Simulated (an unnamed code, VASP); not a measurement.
## Te2Mo in two plane-wave programs

One calculation is typed for both programs; each brings its own data sets. How far apart do they land? Of the first pair: The structure shown is the start of the unnamed-code relaxation below; VASP solves that cell, so the two are compared at the walk's first step.

Method: plane waves, with VASP 6.6.1 beside it; PBEsol, in the unnamed code.

### Step 1. Starting point

The cell holds 3 atoms: 1 Mo and 2 Te. Cell: a = 3.530 Å, b = 3.530 Å, c = 30.424 Å, α = 90.0°, β = 90.0°, γ = 120.0°. Vacuum lies along c. The height across the vacuum is the one that the program set for its solve, not the one typed.

### Step 2. The unnamed code: relaxation, PBEsol

The unnamed code runs on its PAW soft_1 files.

The two programs are compared at the cell with which this relaxation starts, whose forces are those of its first step.

input.yaml reads:

```yaml
crystal:
  lattice:
    - [3.53, 0.0, 0.0]
    - [-1.765, 3.05707, 0.0]
    - [0.0, 0.0, 20.0]
  atoms:
    - { symbol: Mo, position: [0.0, 0.0, 0.5] }
    - { symbol: Te, position: [0.333333, 0.666667, 0.5828] }
    - { symbol: Te, position: [0.666667, 0.333333, 0.4172] }
  periodic: [true, true, false]
kpoints:
  mp_grid: { grid: [6, 6, 1] }
hamiltonian:
  xc: pbesol
  pseudopotentials: { kind: paw, paw: { folder: soft_1 }, xc_functional: pbe }
scf:
  occupations: { method: gaussian, width: 0.1 }
output:
  forces: true
  stress: true
  eigenvalues: true
relax:
  adjacent_minimum: "off"
  f_tol: 0.05
  max_steps: 80
  cell: { stress_2d_tol: 0.02 }
```

The run is started by

```sh
$ dft run input.yaml --threads 4 --pin off --max-ram 16384MiB --backend cpu --events-out ev --progress --plain --runs-dir out
```

Numbers of over 12 decimals in the logs are rounded to 6 here.

The program printed:

```text
Warning: crystal.periodic: the lattice vector that does not repeat stood 0.000° off the slab's normal, 20.000 Å along it as the deck builds it. The run solves the slab on a vector along the normal, 30.424 Å long, with every atom where it was (on the deck's vector they left 16.69 Å outside them, and the widest stretch free of ions among them is 1.66 Å). A fractional position that the run reports is one of the run's ce [...]
Warning: the atoms were moved onto the symmetric positions of the space group found under crystal.symmetry.tolerance 1.0e-5 (fractional; no operation is sought that the atoms, as they stand in a round, miss by more than twice it, and no atom is moved by as much as it), and the run uses the moved positions. Before a round's move an operation carried an atom to 3.53e-6 Å from where it should land, the largest such dist [...]
[...]
SCF iter   6: F=-18700.993736 eV  HF=-18700.993736 eV  |F-HF|=2.05e-7  |Δ(HF+E_count)|=   1.90e-7  Δρ=5.43e-6  dr2=1.04e-7  ethr=6.52e-10  ⟨swp⟩=13.7  Hψ=1238  notcnv=0
SCF 3 converged in 6 iterations: F = -18700.993736 eV  dr2 = 1.04e-7
relax step   3: F+E_penalty+E_count = -18700.99373600 eV  Δ(F+E_penalty+E_count) = -7.697e-2 eV  max|allowed force component| = 1.767e-1 eV/Å  Δτ_max = 0.0218 Å  P = -0.898 N/m  Ω = 312.068 Å³  energy of the carried Pulay correction = +9.514e-4 eV  fix = [c, alpha, beta]  reactions: c -0.000 N/m  (6 SCF iters, dr2 threshold 3.00e-7 eV, accepted)
[...]
relax step   4: F+E_penalty+E_count = -18700.99784354 eV  Δ(F+E_penalty+E_count) = -4.108e-3 eV  max|allowed force component| = 3.719e-2 eV/Å  Δτ_max = 0.0105 Å  P = +0.045 N/m  Ω = 309.296 Å³  energy of the carried Pulay correction = +1.122e-3 eV  fix = [c, alpha, beta]  reactions: c +0.000 N/m  (5 SCF iters, dr2 threshold 3.00e-7 eV, accepted)
[...]
relax step   5: F+E_penalty+E_count = -18700.99798182 eV  Δ(F+E_penalty+E_count) = -1.383e-4 eV  max|allowed force component| = 4.145e-3 eV/Å  Δτ_max = 0.0041 Å  P = +0.012 N/m  Ω = 308.917 Å³  energy of the carried Pulay correction = +1.145e-3 eV  fix = [c, alpha, beta]  reactions: c +0.000 N/m  (5 SCF iters, dr2 threshold 2.90e-9 eV, accepted)
[...]
relax step   6: F+E_penalty+E_count = -18700.99701116 eV  Δ(F+E_penalty+E_count) = +9.707e-4 eV  max|allowed force component| = 3.859e-3 eV/Å  Δτ_max = 0.0000 Å  P = +0.005 N/m  Ω = 308.917 Å³  fix = [c, alpha, beta]  reactions: c +0.000 N/m  stress off target by 5.03e-3 N/m on what of the cell is left free  SCF on the basis re-selected at this cell (its energy is not comparable with the rows above)  (7 SCF iters)
basis re-selected at this cell: Δ(F+E_penalty+E_count) = +9.707e-4 eV, ΔP = -0.007 N/m vs the last step (what re-selecting the basis moved, of the pressure what is left beyond the Pulay correction that the steps carried, after the strain that the cell walked since its last selection, with what the two solves' SCF thresholds leave and, on support functions, any second-order correction that the steps lacked; it is no m [...]
SCF converged after 7 iterations
Free energy (F): -18700.997011 eV
Harris-Foulkes:  -18700.997011 eV  (|F-HF|=6.18e-11)
Internal energy: -18700.989589 eV  (E = F + TS)
E sigma→0 (E₀):  -18700.993300 eV
Entropy (-TS):   -0.007423 eV (-2.474 meV/atom)
Fermi energy:    -4.132382 eV
--- Per-component energies (eV) ---
  E_band       = -1362.778616
  E_kinetic    = 769.373254
  E_local      = -111636.920744  (includes V_loc(G=0)·N_el)
  E_nonlocal   = 289.075820
  E_hartree    = 55297.308307
  E_xc         = -418.619804
  E_vxc        = -423.519903  (∫ρ·V_xc dr)
  E_paw        = -12342.951178  (= ΣΔE_a)
  E_vpaw       = -955.403820  (= ΣTr[D̂ρ^β])
  E_aug_tail   = 0.000218  (compensation charges beyond the density's cutoff)
  E_ewald      = 49340.785616
  E_core_change = 0.958922  (= ΣΔE_core)
  E_smearing   = -0.007423  (= −TS)
  E_closure    = 0.000000  (closes the sum)
  Σ components = -18700.997011   (vs F -18700.997011, Δ=0.00e0)
--- Forces (eV/Å), atoms counted from 1 ---
  atom   1  Mo     0.00000000     0.00000000     0.00000000
  atom   2  Te     0.00000000    -0.00000000    -0.00385898
  atom   3  Te    -0.00000000     0.00000000     0.00385898
  max |Σ_I F_I| component: 8.67e-19 eV/Å
--- 2D stress c σ (N/m, compression-positive) ---
        0.005033       0.000000       0.000000
        0.000000       0.005033       0.000000
        0.000000       0.000000       0.000000
  P = ½ c Tr σ = 0.0050 N/m
--- Band table (eV; the first three rows and the last of 7) ---
  k-point 0: bands = ["-65.4410", "-41.4260", "-41.4260", "-41.4177", "-41.4177", "-41.3460", "-41.3460", "-41.3394", "-41.3394", "-41.3221", "-41.3209", "-39.6247", "-39.4685", "-39.4685", "-17.8217", "-17.0326", "-10.0824", "-7.2108", "-6.6119", "-6.6119", "-5.7549", "-4.9548", "-4.9548", "-2.4866", "-2.4866", "-0.6741", "-0.4338", "-0.3848"]
  k-point 1: bands = ["-65.4376", "-41.4243", "-41.4217", "-41.4182", "-41.4104", "-41.3508", "-41.3488", "-41.3449", "-41.3397", "-41.3189", "-41.3170", "-39.6051", "-39.5129", "-39.4773", "-17.3875", "-16.7343", "-9.5780", "-8.0284", "-6.5463", "-6.4928", "-6.0201", "-5.4910", "-5.2828", "-3.5945", "-2.5657", "-2.1177", "-0.8791", "-0.1948"]
  k-point 2: bands = ["-65.4309", "-41.4323", "-41.4208", "-41.4025", "-41.3960", "-41.3653", "-41.3539", "-41.3478", "-41.3406", "-41.3132", "-41.3087", "-39.6047", "-39.5625", "-39.4951", "-16.2723", "-15.9502", "-9.2678", "-9.0341", "-8.3169", "-6.8168", "-6.7948", "-6.0529", "-5.0191", "-3.6864", "-3.1524", "-1.9172", "-1.1033", "0.7683"]
  k-point 6: bands = ["-65.4258", "-41.4274", "-41.4022", "-41.4022", "-41.4017", "-41.3614", "-41.3594", "-41.3594", "-41.3449", "-41.3064", "-41.3064", "-39.5875", "-39.5875", "-39.5370", "-15.0693", "-15.0693", "-9.5176", "-9.3189", "-9.3189", "-8.1589", "-7.3759", "-7.3759", "-4.1269", "-4.1269", "-3.4787", "-1.6992", "-1.6992", "0.1068"]
--- Relaxed structure (5 steps of the walk, 5 accepted, 1 SCFs on fresh bases) ---
  F+E_penalty+E_count = -18700.99701116 eV   max|allowed force component| = 3.859e-3 eV/Å   (the final SCF, on the basis selected at the relaxed cell)
  cell:  # Å, volume = 308.9168 Å³
    - [3.424107, 0, 0]
    - [-1.712053, 2.965363, 0]
    - [0, 0, 30.424]
  atoms:
    - { symbol: Mo, position: [0, 0, 0.328688] }
    - { symbol: Te, position: [0.333333, 0.666667, 0.390122] }
    - { symbol: Te, position: [0.666667, 0.333333, 0.267254] }
```

Elapsed: 8.9 s, on 4 threads of Arm Neoverse V1, shared host; peak memory 0.68 GiB.

The column dr2 measures how far the density is from self-consistency, as an energy; F and HF (Harris–Foulkes) agree once it is small.

### Step 3. VASP: single point, PBEsol, start cell, pair 1

The same cell, functional, mesh and smearing now go to VASP, with its own data sets.

Lines of VASP's logs that name or quote its potential files are left out.

INCAR reads:

```
SYSTEM = Te2Mo
PREC = Accurate
ENCUT = 400
EDIFF = 1E-06
NELM = 120
ISMEAR = 0
SIGMA = 0.1
LREAL = .FALSE.
ALGO = Normal
GGA = PS
NBANDS = 19
LASPH = .TRUE.
LORBIT = 11
LWAVE = .FALSE.
LCHARG = .FALSE.
ISIF = 2
LDIPOL = .TRUE.
IDIPOL = 3
DIPOL = 0.5 0.5 0.329
LVHAR = .TRUE.
GGA_COMPAT = .FALSE.
NELMDL = -8
KPAR = 2
```

POSCAR reads:

```
Te2Mo
1.0
    3.5300000000      0.0000000000      0.0000000000
   -1.7650000000      3.0570700000      0.0000000000
    0.0000000000      0.0000000000     30.4240000000
Mo Te
1 2
Direct
    0.0000000000      0.0000000000      0.3286878780
    0.3333333333      0.6666666667      0.3831185906
    0.6666666667      0.3333333333      0.2742571654
```

KPOINTS reads:

```
Automatic mesh
0
Gamma
6 6 1
0 0 0
```

PAW data sets: Mo_sv and Te (PBE family, release 64).

The run is started by

```sh
$ mpirun -np 2 vasp_std
```

The program printed:

```text
[banner, memory and clock lines left out]
running    2 mpi-ranks, on    1 nodes
 distrk:  each k-point on    1 cores,    2 groups
 distr:  one band on    1 cores,    1 groups

 POSCAR found type information on POSCAR MoTe
 POSCAR found :  2 types and       3 ions
|                                                                             |
|               ----> ADVICE to this user running VASP <----                  |
|                                                                             |
|     You enforced a specific xc type in the INCAR file but a different       |
|     [... a line on the potential file left out ...]
|     I HOPE YOU KNOW WHAT YOU ARE DOING!                                     |
|                                                                             |

 LDA part: xc-table for (Slater+PW92), standard interpolation
 POSCAR, INCAR and KPOINTS ok, starting setup
 FFT: planning ... GRIDC
 FFT: planning ... GRID_SOFT
 FFT: planning ... GRID
 WAVECAR not read
 entering main loop
       N       E                     dE             d eps       ncg     rms          rms(c)
DAV:   1     0.118421919839E+03    0.11842E+03   -0.11083E+04   378   0.810E+02
DAV:   2    -0.103888568815E+02   -0.12881E+03   -0.12709E+03   397   0.179E+02
DAV:   3    -0.191411788937E+02   -0.87523E+01   -0.86491E+01   334   0.429E+01
DAV:   4    -0.193634621800E+02   -0.22228E+00   -0.22187E+00   422   0.715E+00
DAV:   5    -0.193652527306E+02   -0.17906E-02   -0.17901E-02   347   0.679E-01
DAV:   6    -0.193653125461E+02   -0.59815E-04   -0.59813E-04   417   0.103E-01
DAV:   7    -0.193653131940E+02   -0.64786E-06   -0.64740E-06   360   0.973E-03
DAV:   8    -0.193653132069E+02   -0.12964E-07   -0.12959E-07   289   0.137E-03    0.186E+01
DAV:   9    -0.189189916009E+02    0.44632E+00   -0.29212E+00   281   0.106E+01    0.720E+00
DAV:  10    -0.188707329282E+02    0.48259E-01   -0.25040E+00   292   0.770E+00    0.435E+00
DAV:  11    -0.187188337657E+02    0.15190E+00   -0.77484E-01   289   0.478E+00    0.139E+00
DAV:  12    -0.187188286865E+02    0.50791E-05   -0.47140E-02   317   0.121E+00    0.720E-01
DAV:  13    -0.187165301482E+02    0.22985E-02   -0.12913E-02   301   0.753E-01    0.157E-01
DAV:  14    -0.187165805012E+02   -0.50353E-04   -0.50503E-04   347   0.132E-01    0.821E-02
[...]
DAV:  19    -0.187171554458E+02   -0.94268E-04   -0.66390E-06   303   0.922E-03    0.443E-03
DAV:  20    -0.187171979861E+02   -0.42540E-04   -0.20177E-06   281   0.540E-03    0.264E-03
DAV:  21    -0.187172195520E+02   -0.21566E-04   -0.48875E-07   255   0.205E-03    0.158E-03
DAV:  22    -0.187172314831E+02   -0.11931E-04   -0.30583E-07   245   0.143E-03    0.793E-04
DAV:  23    -0.187172370491E+02   -0.55661E-05   -0.77894E-08   237   0.941E-04    0.695E-04
DAV:  24    -0.187172393822E+02   -0.23330E-05   -0.94959E-08   239   0.709E-04    0.551E-04
DAV:  25    -0.187172413052E+02   -0.19231E-05   -0.31714E-08   229   0.616E-04    0.340E-04
DAV:  26    -0.187172419826E+02   -0.67742E-06   -0.65066E-09   216   0.258E-04
   1 F= -.18717242E+02 E0= -.18715443E+02  d E =-.359846E-02
```

OUTCAR, selected parts (step 3):

```text
ion  position               nearest neighbor table
   1  0.000  0.000  0.329-   3 2.63   2 2.63   3 2.63   2 2.63   3 2.63   2 2.63
   2  0.333  0.667  0.383-   1 2.63   1 2.63   1 2.63
   3  0.667  0.333  0.274-   1 2.63   1 2.63   1 2.63

  LATTYP: Found a hexagonal cell.
 ALAT       =     3.5300000000
 C/A-ratio  =     8.6186968839

 Subroutine GETGRP returns: Found 12 space group operations
 (whereof  6 operations were pure point group operations)

The static configuration has the point symmetry C_3v.
 The point group associated with its full space group is D_3d.

 Found      7 irreducible k-points:

   k-points           NKPTS =      7   k-points in BZ     NKDIM =      7   number of bands    NBANDS=     19

   dimension x,y,z NGX =    24 NGY =   24 NGZ =  200
   dimension x,y,z NGXF=    48 NGYF=   48 NGZF=  400

   ENCUT  =  400.0 eV  29.40 Ry    5.42 a.u.   5.76  5.76 49.61*2*pi/ulx,y,z

   NELECT =      26.0000    total number of electrons

 k-points in reciprocal lattice and weights: Automatic mesh
   0.00000000  0.00000000  0.00000000       0.028
   0.16666667 -0.00000000  0.00000000       0.167
   0.33333333  0.00000000  0.00000000       0.167
   0.50000000  0.00000000  0.00000000       0.083
   0.16666667  0.16666667  0.00000000       0.167
   0.33333333  0.16666667  0.00000000       0.333
   0.33333333  0.33333333  0.00000000       0.056

 dipolmoment           0.000000      0.000000      0.000003 electrons x Angstroem

 average (electrostatic) potential at core
       1 -83.1496       2 -96.0071       3 -96.0071

 E-fermi :  -1.2804

 k-point     1 :       0.0000    0.0000    0.0000
  band No.  band energies     occupation
    ...
      9      -4.8246      2.00000
     10      -3.7126      2.00000
     11      -2.5767      2.00000
     12      -2.5767      2.00000
     13      -2.2771      2.00000
     14      -0.3284      0.00000
     15      -0.3284      0.00000
     16       2.4089      0.00000
     17       2.5305      0.00000
     18       2.6778      0.00000
    ...

 k-point     2 :       0.1667   -0.0000    0.0000
  band No.  band energies     occupation
    ...
      9      -4.6673      2.00000
     10      -3.9216      2.00000
     11      -3.0257      2.00000
     12      -2.9663      2.00000
     13      -2.4328      2.00000
     14      -0.7870      0.00000
     15      -0.1471      0.00000
     16       0.9666      0.00000
     17       2.1479      0.00000
     18       2.8730      0.00000
    ...

 k-point     3 :       0.3333    0.0000    0.0000
  band No.  band energies     occupation
    ...
      9      -5.6873      2.00000
     10      -4.7613      2.00000
     11      -3.5768      2.00000
     12      -2.9953      2.00000
     13      -2.9500      2.00000
     14      -0.6993      0.00000
     15      -0.6831      0.00000
     16       1.3343      0.00000
     17       2.0853      0.00000
     18       3.4523      0.00000
    ...

  Total        2.7015345      2.7015351      7.1241400      0.0000000      0.0000000      0.0000000
  in kB       13.1833173     13.1833201     34.7653516      0.0000000      0.0000000      0.0000000
  external PRESSURE =      20.3773296 kB  Pullay stress =       0.0000000 kB

  energy-cutoff  :      400.00
  volume of cell :      328.32
      direct lattice vectors                 reciprocal lattice vectors
     3.530000000  0.000000000  0.000000000     0.283286119  0.163555300  0.000000000
    -1.765000000  3.057070000  0.000000000     0.000000000  0.327110599  0.000000000
     0.000000000  0.000000000 30.424000000     0.000000000  0.000000000  0.032868788

 POSITION                                       TOTAL-FORCE (eV/Angst)
 -----------------------------------------------------------------------------------
      0.00000      0.00000     10.00000         0.000000      0.000000      0.000000
     -0.00000      2.03805     11.65600        -0.000000     -0.000000      2.181858
      1.76500      1.01902      8.34400         0.000000     -0.000000     -2.181858
 -----------------------------------------------------------------------------------
    total drift:                               -0.000000     -0.000000      0.000060

  FREE ENERGIE OF THE ION-ELECTRON SYSTEM (eV)
  ---------------------------------------------------
  free  energy   TOTEN  =       -18.7172419826 eV

  energy  without entropy=      -18.7136435249  energy(sigma->0) =      -18.71544275

 vacuum level on the upper side and lower side of the slab         2.948         2.948

 total charge
# of ion       s       p       d       tot
------------------------------------------
    1        2.296   6.184   4.119  12.599
    2        1.386   2.013   0.078   3.477
    3        1.386   2.013   0.078   3.477
--------------------------------------------------
tot          5.068  10.209   4.275  19.552

[... 3 further parts left out ...]
```

This run has no spin polarisation, so a moment on Mo, if there is one, isn't seen.

### Step 4. Differences

Known differences besides the potentials themselves: the unnamed code cuts the interaction across the vacuum, VASP repeats the sheet with a dipole correction (LDIPOL); the data sets hold 46 valence electrons in the unnamed code (on its PAW soft_1 files) and 26 in VASP; the unnamed code makes its cores anew for this functional, VASP keeps those of its PBE data sets; the unnamed code takes its cutoff from its data sets, VASP runs at 400 eV. Total energies have different zeros and are not compared.

Forces (eV/Å; atoms numbered as in POSCAR):

| atom | unnamed code x, y, z | VASP x, y, z |
| --- | --- | --- |
| Mo1 | 0.000, 0.000, 0.000 | 0.000, 0.000, 0.000 |
| Te2 | 0.000, 0.000, 2.143 | 0.000, 0.000, 2.182 |
| Te3 | 0.000, 0.000, -2.143 | 0.000, 0.000, -2.182 |

The forces differ by 19 meV/Å r.m.s., which is 1.8 % of the r.m.s. force of 1.029 eV/Å (both taken over all components). Where the cell holds vacuum, a pressure given here is an average over it and none of the material.

### Step 5. The unnamed code: relaxation, PBEsol

This run makes the geometry at which the two programs are then compared.

The structure compared here is the end of the unnamed-code relaxation.

This is the run of step 2 again, met here at its other cell.

### Step 6. VASP: single point, PBEsol, relaxed cell, pair 2

The same cell, functional, mesh and smearing now go to VASP, with its own data sets.

INCAR is that of step 3.

POSCAR reads:

```
Te2Mo
1.0
    3.4241066906      0.0000000000      0.0000000000
   -1.7120533453      2.9653633793      0.0000000000
    0.0000000000      0.0000000000     30.4240000000
Mo Te
1 2
Direct
    0.0000000000      0.0000000000      0.3286878780
    0.3333333333      0.6666666667      0.3901220697
    0.6666666667      0.3333333333      0.2672536863
```

KPOINTS is that of step 3.

The run is started by

```sh
$ mpirun -np 2 vasp_std
```

The program printed:

```text
[banner, memory and clock lines left out]
running    2 mpi-ranks, on    1 nodes
[...]
[... a notice as in an earlier step ...]

 LDA part: xc-table for (Slater+PW92), standard interpolation
 POSCAR, INCAR and KPOINTS ok, starting setup
[...]
entering main loop
       N       E                     dE             d eps       ncg     rms          rms(c)
DAV:   1     0.120787731159E+03    0.12079E+03   -0.11018E+04   370   0.809E+02
DAV:   2    -0.995372852644E+01   -0.13074E+03   -0.12896E+03   376   0.183E+02
DAV:   3    -0.196431067389E+02   -0.96894E+01   -0.95966E+01   347   0.443E+01
DAV:   4    -0.198718320383E+02   -0.22873E+00   -0.22721E+00   417   0.696E+00
[...]
DAV:  25    -0.191262656665E+02   -0.23327E-05   -0.29587E-08   229   0.561E-04    0.131E-03
DAV:  26    -0.191262673816E+02   -0.17151E-05   -0.21629E-08   215   0.416E-04    0.408E-04
DAV:  27    -0.191262680057E+02   -0.62415E-06   -0.79402E-09   201   0.343E-04
   1 F= -.19126268E+02 E0= -.19122563E+02  d E =-.740939E-02
```

OUTCAR, selected parts (step 6):

```text
  Total       -0.0440277     -0.0440277     -0.0075404      0.0000000     -0.0000000      0.0000000
  in kB       -0.2283471     -0.2283471     -0.0391079      0.0000000     -0.0000000      0.0000000
  external PRESSURE =      -0.1652674 kB  Pullay stress =       0.0000000 kB

 POSITION                                       TOTAL-FORCE (eV/Angst)
 -----------------------------------------------------------------------------------
      0.00000      0.00000     10.00000         0.000000     -0.000000      0.000000
     -0.00000      1.97691     11.86907         0.000000     -0.000000      0.025044
      1.71205      0.98845      8.13093        -0.000000      0.000000     -0.025044
 -----------------------------------------------------------------------------------
    total drift:                               -0.000000      0.000000      0.000039

  FREE ENERGIE OF THE ION-ELECTRON SYSTEM (eV)
  ---------------------------------------------------
  free  energy   TOTEN  =       -19.1262680057 eV

  energy  without entropy=      -19.1188586164  energy(sigma->0) =      -19.12256331

[... 1 part as in an earlier step ...]

[... 2 further parts left out ...]
[key lines of the parts left out:]
E-fermi :  -1.0347
```

The run ends at a pressure of -0.02 GPa, with forces up to 0.025 eV/Å.

### Step 7. Side by side

What differs besides the data sets and the points named for the pairs above, as far as they apply: the data sets hold 46 valence electrons in the unnamed code (on its PAW soft_1 files) and 26 in VASP. Total energies have different zeros and are not compared.

The largest component of a force difference here is 29 meV/Å. Where the cell holds vacuum, a pressure given here is an average over it and none of the material.

[end of part 1 of 2]

[Lines on the potential files, build, host, timing and source positions are cut from VASP's logs without a mark.]

[Logs are printed without paths, hosts, clocks, repeated set-up lines and the standing remarks that a program may print on its own settings, such as how far it seeks lower states.]

[Hosts, paths, dates, database ids (printed as entryN), source tags and the programs' standing remarks are cut or masked in the printed files.]

[VASP runs that did not converge can be left out without a line of their own.]
